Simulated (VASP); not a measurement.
# Gap, carriers and strain in PbC (F-43m)

Aim: the gap of PbC, the masses at its band edges and their response to strain. The cell is generated by rule, not measured, and may not be a known phase.

Method: LDA; plane waves and PAW (Pb_d, C), in the first sound run; inputs show where later runs differ, in VASP 6.6.1.

The structure was built from a prototype and need not be the compound's stable phase.

## Step 1: The starting structure

Symmetry: F-43m, No. 216, cubic system. Conventional cell: a = 5.196 Å, b = 5.196 Å, c = 5.196 Å, α = 90.00°, β = 90.00°, γ = 90.00°. Pb has 4 C at 2.25 Å nearest. C has 4 Pb at 2.25 Å nearest. Farther neighbours are not listed.

Coordinates:

```
Pb C
1.0
     0.00000    2.59808    2.59808
     2.59808    0.00000    2.59808
     2.59808    2.59808    0.00000
Pb C
1 1
Cartesian
  0.0000 0.0000 0.0000
  1.2990 1.2990 1.2990
```

## Step 2: Relaxation of the atoms

The cell is kept as given; the atoms are relaxed first, so that no residual force shifts the band edges.

File INCAR:

```
SYSTEM = PbC
PREC = Accurate
ENCUT = 520
EDIFF = 1E-06
NELM = 100
ISMEAR = 0
SIGMA = 0.02
LREAL = .FALSE.
ALGO = Normal
GGA = CA
NBANDS = 15
LORBIT = 11
LWAVE = .FALSE.
LCHARG = .FALSE.
KPAR = 4
IBRION = 2
NSW = 40
ISIF = 2
EDIFFG = -0.005
```

File POSCAR:

```
PbC
1.0
    0.0000000000      2.5980800000      2.5980800000
    2.5980800000      0.0000000000      2.5980800000
    2.5980800000      2.5980800000      0.0000000000
Pb C
1 1
Direct
    0.0000000000      0.0000000000      0.0000000000
    0.2500000000      0.2500000000      0.2500000000
```

File KPOINTS:

```
Automatic mesh
0
Gamma
10 10 10
0 0 0
```

PAW data sets: Pb_d and C (LDA family, release 64).

Started as:

```console
mpirun -np 4 vasp_std
```

Output:

```text
[banner, memory and clock lines left out]
running    4 mpi-ranks, on    1 nodes
 distrk:  each k-point on    1 cores,    4 groups
 distr:  one band on    1 cores,    1 groups

 POSCAR found type information on POSCAR PbC
 POSCAR found :  2 types and       2 ions
 LDA part: xc-table for (Slater(with rela. corr.)+CA(PZ))
 , standard interpolation
 POSCAR, INCAR and KPOINTS ok, starting setup
 FFT: planning ... GRIDC
 FFT: planning ... GRID_SOFT
 FFT: planning ... GRID
 WAVECAR not read
 entering main loop
       N       E                     dE             d eps       ncg     rms          rms(c)
DAV:   1     0.136422477601E+03    0.13642E+03   -0.93005E+03  1432   0.141E+03
DAV:   2    -0.418778802548E+01   -0.14061E+03   -0.13435E+03  1564   0.347E+02
DAV:   3    -0.127642398526E+02   -0.85765E+01   -0.84974E+01  1676   0.879E+01
DAV:   4    -0.129797900778E+02   -0.21555E+00   -0.21543E+00  1760   0.153E+01
DAV:   5    -0.129885464669E+02   -0.87564E-02   -0.87561E-02  1960   0.300E+00    0.587E+00
DAV:   6    -0.114507645336E+02    0.15378E+01   -0.41837E+00  2168   0.254E+01    0.158E+00
DAV:   7    -0.114503680148E+02    0.39652E-03   -0.31635E-01  1508   0.402E+00    0.113E+00
DAV:   8    -0.114353301671E+02    0.15038E-01   -0.51504E-02  1957   0.250E+00    0.368E-01
DAV:   9    -0.114322015046E+02    0.31287E-02   -0.87585E-03  2157   0.126E+00    0.102E-01
DAV:  10    -0.114322392522E+02   -0.37748E-04   -0.70022E-04  1887   0.304E-01    0.146E-02
DAV:  11    -0.114322423884E+02   -0.31362E-05   -0.18073E-05  1958   0.519E-02    0.675E-03
DAV:  12    -0.114322420380E+02    0.35047E-06   -0.83711E-07  1293   0.982E-03
   1 F= -.11432242E+02 E0= -.11432227E+02  d E =-.114322E+02
 curvature:   0.00 expect dE= 0.000E+00 dE for cont linesearch  0.000E+00
 trial: gam= 0.00000 g(F)=  0.969E-47 g(S)=  0.000E+00 ort = 0.000E+00 (trialstep = 0.100E+01)
 search vector abs. value=  0.100E-09
 reached required accuracy - stopping structural energy minimisation
```

Wall time 4.6 s (4 MPI ranks of AMD EPYC 9R45, shared host); peak memory 0.53 GiB.

Lines that name or quote the potential files are left out of all logs, and their timing lines are given in words.

From OUTCAR (step 2):

```text
ion  position               nearest neighbor table
   1  0.000  0.000  0.000-   2 2.25   2 2.25   2 2.25   2 2.25
   2  0.250  0.250  0.250-   1 2.25   1 2.25   1 2.25   1 2.25

  LATTYP: Found a face centered cubic cell.
 ALAT       =     5.1961600000

 Subroutine GETGRP returns: Found 24 space group operations
 (whereof 24 operations were pure point group operations)

The static configuration has the point symmetry T_d .

 Found     47 irreducible k-points:

   k-points           NKPTS =     47   k-points in BZ     NKDIM =     47   number of bands    NBANDS=     15

   dimension x,y,z NGX =    28 NGY =   28 NGZ =   28
   dimension x,y,z NGXF=    56 NGYF=   56 NGZF=   56

   ENCUT  =  520.0 eV  38.22 Ry    6.18 a.u.   6.83  6.83  6.83*2*pi/ulx,y,z

   NELECT =      18.0000    total number of electrons

 k-points in reciprocal lattice and weights: Automatic mesh
   0.00000000  0.00000000  0.00000000       0.001
   0.10000000  0.00000000  0.00000000       0.008
   0.20000000  0.00000000  0.00000000       0.008
   0.30000000  0.00000000  0.00000000       0.008
   0.40000000  0.00000000  0.00000000       0.008
   0.50000000  0.00000000  0.00000000       0.004
   0.10000000  0.10000000  0.00000000       0.006
   0.20000000  0.10000000  0.00000000       0.024
   0.30000000  0.10000000  0.00000000       0.024
[...]
-0.30000000  0.40000000  0.20000000       0.024
  -0.30000000  0.50000000  0.20000000       0.012

 average (electrostatic) potential at core
       1 -89.7277       2 -51.7327

 E-fermi :   7.3962

 k-point     1 :       0.0000    0.0000    0.0000
  band No.  band energies     occupation
    ...
      6      -6.9612      2.00000
      7       6.4820      2.00000
      8       7.3901      1.33334
      9       7.3901      1.33334
     10       7.3901      1.33331
     11      12.9653      0.00000
     12      12.9653      0.00000
     13      12.9653      0.00000
     14      16.7826      0.00000
     15      19.9479      0.00000

 k-point     2 :       0.1000    0.0000    0.0000
  band No.  band energies     occupation
    ...
      5      -9.2956      2.00000
      6      -6.7902      2.00000
      7       5.5105      2.00000
      8       7.2336      2.00000
      9       7.2336      2.00000
     10       7.8849      0.00000
     11      12.4626      0.00000
     12      13.1541      0.00000
     13      13.1541      0.00000
     14      17.7442      0.00000
    ...

 k-point     3 :       0.2000    0.0000    0.0000
  band No.  band energies     occupation
    ...
      5      -9.2915      2.00000
      6      -6.2841      2.00000
      7       3.7885      2.00000
      8       6.8648      2.00000
      9       6.8648      2.00000
     10       8.2223      0.00000
     11      12.1904      0.00000
     12      13.5351      0.00000
     13      13.5351      0.00000
     14      17.5809      0.00000
    ...

  Total        0.4516667      0.4516667      0.4516667      0.0000000      0.0000000      0.0000000
  in kB       20.6319914     20.6319914     20.6319914      0.0000000      0.0000000      0.0000000
  external PRESSURE =      20.6319914 kB  Pullay stress =       0.0000000 kB

  energy-cutoff  :      520.00
  volume of cell :       35.07
      direct lattice vectors                 reciprocal lattice vectors
     0.000000000  2.598080000  2.598080000    -0.192449809  0.192449809  0.192449809
     2.598080000  0.000000000  2.598080000     0.192449809 -0.192449809  0.192449809
     2.598080000  2.598080000  0.000000000     0.192449809  0.192449809 -0.192449809

 POSITION                                       TOTAL-FORCE (eV/Angst)
 -----------------------------------------------------------------------------------
      0.00000      0.00000      0.00000        -0.000000     -0.000000     -0.000000
      1.29904      1.29904      1.29904         0.000000      0.000000      0.000000
 -----------------------------------------------------------------------------------
    total drift:                                0.000000      0.000000      0.000000

  FREE ENERGIE OF THE ION-ELECTRON SYSTEM (eV)
  ---------------------------------------------------
  free  energy   TOTEN  =       -11.4322420380 eV

  energy  without entropy=      -11.4322111855  energy(sigma->0) =      -11.43222661

 reached required accuracy - stopping structural energy minimisation

 total charge
# of ion       s       p       d       tot
------------------------------------------
    1        1.194   1.095   9.901  12.191
    2        0.867   1.411   0.000   2.278
--------------------------------------------------
tot          2.061   2.506   9.901  14.469

[... 3 further parts left out ...]
```

CONTCAR:

```
PbC
   1.00000000000000
     0.0000000000000000    2.5980799999999999    2.5980799999999999
     2.5980799999999999    0.0000000000000000    2.5980799999999999
     2.5980799999999999    2.5980799999999999    0.0000000000000000
  Pb              C
     1     1
Direct
     0.0000000000000000    0.0000000000000000    0.0000000000000000
     0.2500000000000000    0.2500000000000000    0.2500000000000000
```

The run keeps the 24 symmetry operations of its start, so it cannot find a distortion of lower symmetry.

The forces vanish from the start, and no atom moves.

Numbers from this step:

```yaml
scf_cycles: 12
electrons: 18
bands: 15
irreducible_k_points: 47
symmetry_operations: 24
free_energy_toten: -11.43 eV
fermi_energy: 7.396 eV
pressure: 2.063 GPa
metallic: yes
```

## Step 3: Bands on a dense mesh

A dense even mesh and a path are solved together, since either alone can miss a band edge.

Edit INCAR of step 2 so:

```diff
@@ -10,3 +10,3 @@
 GGA = CA
-NBANDS = 15
+NBANDS = 21
 LORBIT = 11
@@ -15,5 +15,2 @@
 KPAR = 4
-IBRION = 2
-NSW = 40
 ISIF = 2
-EDIFFG = -0.005
```

POSCAR is that of step 2.

File KPOINTS:

```
Automatic mesh
0
Gamma
14 14 14
0 0 0
```

File KPOINTS_OPT:

```
Line mode
24
Line-mode
Reciprocal
  0.00000000   0.00000000   0.00000000 GAMMA
  0.50000000   0.00000000   0.50000000 X

  0.50000000   0.00000000   0.50000000 X
  0.50000000   0.25000000   0.75000000 W

  0.50000000   0.25000000   0.75000000 W
  0.37500000   0.37500000   0.75000000 K

  0.37500000   0.37500000   0.75000000 K
  0.00000000   0.00000000   0.00000000 GAMMA

  0.00000000   0.00000000   0.00000000 GAMMA
  0.50000000   0.50000000   0.50000000 L

  0.50000000   0.50000000   0.50000000 L
  0.62500000   0.25000000   0.62500000 U

  0.62500000   0.25000000   0.62500000 U
  0.50000000   0.25000000   0.75000000 W

  0.50000000   0.25000000   0.75000000 W
  0.50000000   0.50000000   0.50000000 L

  0.50000000   0.50000000   0.50000000 L
  0.37500000   0.37500000   0.75000000 K

  0.62500000   0.25000000   0.62500000 U
  0.50000000   0.00000000   0.50000000 X
```

Started as:

```console
mpirun -np 4 vasp_std
```

Output:

```text
[... set-up lines as in an earlier step ...]
 entering main loop
       N       E                     dE             d eps       ncg     rms          rms(c)
DAV:   1     0.151094335014E+03    0.15109E+03   -0.84020E+03  4509   0.100E+03
DAV:   2    -0.846662236735E+00   -0.15194E+03   -0.13981E+03  4561   0.298E+02
DAV:   3    -0.126561775468E+02   -0.11810E+02   -0.11632E+02  5191   0.806E+01
DAV:   4    -0.129796183804E+02   -0.32344E+00   -0.32302E+00  5221   0.129E+01
DAV:   5    -0.129890701411E+02   -0.94518E-02   -0.94508E-02  5798   0.233E+00    0.587E+00
DAV:   6    -0.114604000873E+02    0.15287E+01   -0.30161E+00  7339   0.182E+01    0.160E+00
DAV:   7    -0.114515493796E+02    0.88507E-02   -0.23188E-01  5166   0.274E+00    0.112E+00
DAV:   8    -0.114356264750E+02    0.15923E-01   -0.36318E-02  6129   0.147E+00    0.354E-01
DAV:   9    -0.114333497466E+02    0.22767E-02   -0.48838E-03  6854   0.755E-01    0.103E-01
DAV:  10    -0.114334015862E+02   -0.51840E-04   -0.55960E-04  5737   0.187E-01    0.122E-02
DAV:  11    -0.114334011947E+02    0.39155E-06   -0.13438E-05  6191   0.369E-02    0.791E-03
DAV:  12    -0.114334009910E+02    0.20370E-06   -0.10872E-06  4809   0.695E-03
   1 F= -.11433401E+02 E0= -.11433395E+02  d E =-.112436E-04
 Start KPOINTS_OPT (optional k-point list driver)
k-point batch [1-104\240]
       N       E                     dE             ncg
DAV:   1     0.895645462858E+04   -0.44741E+05     4521
DAV:   2    -0.711292582424E+04   -0.16069E+05     4603
DAV:   3    -0.834068347951E+04   -0.12278E+04     5347
DAV:   4    -0.837353597971E+04   -0.32853E+02     5246
DAV:   5    -0.837455097938E+04   -0.10150E+01     5976
DAV:   6    -0.837458068459E+04   -0.29705E-01     5718
DAV:   7    -0.837458158466E+04   -0.90008E-03     6136
DAV:   8    -0.837458159626E+04   -0.11600E-04     4442
DAV:   9    -0.837458159671E+04   -0.44334E-06     3530
[...]
k-point batch [209-240\240]
       N       E                     dE             ncg
DAV:   1     0.519693470880E+05   -0.20641E+05     1388
DAV:   2     0.471991120303E+05   -0.47702E+04     1416
DAV:   3     0.468452112376E+05   -0.35390E+03     1632
DAV:   4     0.468357657167E+05   -0.94455E+01     1651
DAV:   5     0.468354664617E+05   -0.29925E+00     1970
DAV:   6     0.468354590957E+05   -0.73660E-02     1692
DAV:   7     0.468354588118E+05   -0.28385E-03     2040
DAV:   8     0.468354588102E+05   -0.16841E-05     1388
DAV:   9     0.468354588101E+05   -0.87821E-07     1102
```

Wall time 28 s (4 MPI ranks); peak memory 0.85 GiB.

From OUTCAR (step 3):

```text
The static configuration has the point symmetry T_d .

 Found    104 irreducible k-points:

   k-points           NKPTS =    104   k-points in BZ     NKDIM =    104   number of bands    NBANDS=     21

   NELECT =      18.0000    total number of electrons

 E-fermi :   7.3951

 k-point     1 :       0.0000    0.0000    0.0000
  band No.  band energies     occupation
    ...
      6      -6.9617      2.00000
      7       6.4813      2.00000
      8       7.3890      1.33334
      9       7.3890      1.33334
     10       7.3890      1.33331
     11      12.9652      0.00000
     12      12.9652      0.00000
     13      12.9652      0.00000
     14      16.7826      0.00000
     15      19.9480      0.00000
    ...

 k-point     2 :       0.0714    0.0000    0.0000
  band No.  band energies     occupation
    ...
      5      -9.2952      2.00000
      6      -6.8743      2.00000
      7       5.9087      2.00000
      8       7.3065      2.00000
      9       7.3065      2.00000
     10       7.7187      0.00000
     11      12.6517      0.00000
     12      13.0660      0.00000
     13      13.0660      0.00000
     14      17.3820      0.00000
    ...

  Total        0.4566393      0.4566393      0.4566393      0.0000000      0.0000000      0.0000000
  in kB       20.8591352     20.8591352     20.8591352      0.0000000      0.0000000      0.0000000
  external PRESSURE =      20.8591352 kB  Pullay stress =       0.0000000 kB

  FREE ENERGIE OF THE ION-ELECTRON SYSTEM (eV)
  ---------------------------------------------------
  free  energy   TOTEN  =       -11.4334009910 eV

  energy  without entropy=      -11.4333897474  energy(sigma->0) =      -11.43339537

 total charge
# of ion       s       p       d       tot
------------------------------------------
    1        1.194   1.095   9.901  12.191
    2        0.867   1.410   0.000   2.278
--------------------------------------------------
tot          2.062   2.506   9.901  14.469

[... 7 parts as in an earlier step ...]

[... 6 further parts left out ...]
```

Numbers from this step:

```
bands                : 21
irreducible k-points : 104
Fermi energy         : 7.395 eV
pressure             : 2.086 GPa
```

The electronic bands at the labelled points (eV, zero at the Fermi level; # counts the bands kept):

| point | #1 | #2 | #3 | #4 | #5 | #6 | #7 |
| --- | --- | --- | --- | --- | --- | --- | --- |
| Γ | -0.91 | -0.01 | -0.01 | -0.01 | 5.57 | 5.57 | 5.57 |
| 0.52 of the way | -4.58 | -1.97 | -1.97 | 2.19 | 2.62 | 7.65 | 7.65 |
| X | -8.74 | -3.19 | -3.19 | 1.44 | 2.40 | 8.04 | 9.66 |
| 0.52 of the way | -8.71 | -3.78 | -3.54 | 2.63 | 3.14 | 7.90 | 8.04 |
| W | -8.67 | -4.21 | -3.81 | 3.82 | 4.19 | 6.24 | 7.74 |
| 0.48 of the way | -8.49 | -4.41 | -3.25 | 3.13 | 4.02 | 6.89 | 8.00 |
| K | -8.42 | -4.54 | -2.64 | 2.29 | 3.99 | 7.70 | 8.49 |
| 0.48 of the way | -5.22 | -2.90 | -0.84 | 2.11 | 4.85 | 5.57 | 6.61 |
| Γ | -0.91 | -0.01 | -0.01 | -0.01 | 5.57 | 5.57 | 5.57 |
| 0.52 of the way | -4.78 | -0.78 | -0.78 | 0.86 | 4.98 | 6.32 | 6.32 |
| L | -8.17 | -1.33 | -1.33 | 0.73 | 5.91 | 6.39 | 6.39 |
| 0.52 of the way | -7.97 | -3.52 | -1.90 | 2.32 | 4.52 | 6.72 | 7.29 |
| U | -8.42 | -4.54 | -2.64 | 2.29 | 3.99 | 7.70 | 8.49 |
| 0.48 of the way | -8.48 | -4.43 | -3.17 | 3.02 | 4.02 | 6.99 | 8.03 |
| W | -8.67 | -4.21 | -3.81 | 3.82 | 4.19 | 6.24 | 7.74 |
| 0.48 of the way | -7.95 | -3.78 | -2.27 | 2.80 | 4.40 | 6.20 | 7.89 |
| L | -8.17 | -1.33 | -1.33 | 0.73 | 5.91 | 6.39 | 6.39 |
| 0.48 of the way | -7.99 | -3.31 | -1.82 | 2.22 | 4.60 | 6.69 | 7.16 |
| K | -8.42 | -4.54 | -2.64 | 2.29 | 3.99 | 7.70 | 8.49 |
| jump to U | -8.42 | -4.54 | -2.64 | 2.29 | 3.99 | 7.70 | 8.49 |
| 0.48 of the way | -8.71 | -3.82 | -3.03 | 1.88 | 2.94 | 7.98 | 9.25 |
| X | -8.74 | -3.19 | -3.19 | 1.44 | 2.40 | 8.04 | 9.66 |

Of the projections kept (Pb, C), the largest for each band there; the rest of the weight can lie on other orbitals:

```
point       #1       #2       #3       #4       #5       #6       #7
    Γ   C 0.62   C 0.75   C 0.75   C 0.75  Pb 0.98  Pb 0.98  Pb 0.98
    X  Pb 0.87   C 0.53   C 0.53  Pb 0.71  Pb 0.58   C 0.86   C 0.53
    W  Pb 0.87  Pb 0.57  Pb 0.51   C 0.65   C 0.65  Pb 0.72   C 0.66
    K  Pb 0.76  Pb 0.57   C 0.55  Pb 0.64   C 0.67   C 0.77  Pb 0.57
    Γ   C 0.62   C 0.75   C 0.75   C 0.75  Pb 0.98  Pb 0.98  Pb 0.98
    L  Pb 0.66   C 0.63   C 0.63  Pb 0.55   C 0.80  Pb 0.85  Pb 0.85
```

The electronic bands as a text plot (rows in eV, shown from -8.0 to 5.6 only):

```
    5.3 |*                       ***   *   *           * *
    4.7 | *                ******   ***     *        **   **
    4.2 |            ******                  ********       **
    3.6 |  *        ***                          ***          *
    3.0 |   *      **  *                        *   *          *
    2.5 |    ******     *****               ****     *     ***  *
    1.9 |   * **   *         **            *          *   *   **
    1.3 |  *    ***            *                       * *      *
    0.8 | *                     *   *******             *
    0.2 |*                       ***
   -0.4 | *                   ****  **
   -0.9 |* *                 *    *   ***
   -1.5 | * *              **  * * *     ***          *****
   -2.1 |    *            *   * *           **       * *   **
   -2.6 |  *  **        **   *      *      *  **    * *   *  **
   -3.2 |   *   ****   *       *            *   *  *           **
   -3.8 |          ****     *        *           **  *     *   *
   -4.3 |    *       ****  *  *              ********       ***
   -4.9 |                **           *
   -5.5 |                    *
   -6.0 |     *                        *
   -6.6 |      *            *
   -7.2 |                  *            *
   -7.7 |       *         *                 **       *     *
         Γ       X    W  K        Γ      L     U  W     L   K|U X
```

At 2.1 GPa the cell is away from the equilibrium volume of this level: left free, it would expand.

[end of part 1 of 3]

[Lines on the potential files, build, host, timing and source positions are cut from VASP's logs without a mark.]

[Logs are printed without paths, hosts, clocks, repeated set-up lines and the standing remarks that a program may print on its own settings, such as how far it seeks lower states.]

[Hosts, paths, dates, database ids (printed as entryN), source tags and the programs' standing remarks are cut or masked in the printed files.]

[In band tables of VASP the shares of atoms and orbitals are scaled to a sum of 1 inside the atoms' spheres.]
